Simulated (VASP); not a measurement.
A run of VASP 6.6.1 is set up as follows.

File INCAR:

```
PREC = Accurate
ENCUT = 520
EDIFF = 1E-7
ISMEAR = 0
SIGMA = 0.05
LREAL = F
LASPH = T
NELM = 100
ALGO = Normal
ISIF = 2
LWAVE = F
LCHARG = F
GGA = PS
NBANDS = 22
```

The input KPOINTS:

```
regular mesh
0
Gamma
  6 6 4
```

The input POSCAR:

```
RaAlGeH
1.0
    4.3766843080      0.0000000001      0.0000000000
   -2.1883421541      3.7903197950      0.0000000000
    0.0000000000      0.0000000000      5.3173734902
Ra Al Ge H
1 1 1 1
Direct
    0.0000000000      0.0000000000      0.0034454760
    0.6666666667      0.3333333333      0.5388507120
    0.3333333333      0.6666666667      0.4587278482
    0.6666666667      0.3333333333      0.8638759638
```

Potentials or basis: VASP PAW PBE potentials, release 64 (Ra_sv, Al, Ge_d, H).

The run is started by

```bash
$ cat potpaw_PBE.64/Ra_sv/POTCAR potpaw_PBE.64/Al/POTCAR potpaw_PBE.64/Ge_d/POTCAR potpaw_PBE.64/H/POTCAR > POTCAR
$ mpirun -np 1 vasp_std > vasp.out
```

Estimate the band gap on the k mesh.

0.84 eV, indirect (least direct gap 1.19 eV).

What does it give for the largest force?

0.012 eV/Å.

Estimate the pressure.

0.0 GPa.

Forces on the atoms (eV/Å):
```
Ra   0.000  0.000 -0.002
Al   0.000  0.000 -0.010
Ge   0.000  0.000  0.000
H    0.000  0.000  0.012
```

Caveat: the PAW data sets were made with another functional, which shifts forces and pressure a little; spin-orbit coupling is left out, which moves the levels of the heavy elements. A hybrid or GW would open this gap; PBEsol tends to underestimate it.

The PBEsol single point behind this (4 atoms in its input) took 32 s on one MPI rank of Intel Xeon 6975P-C (Granite Rapids). The host was shared with other jobs, which can slow a run.
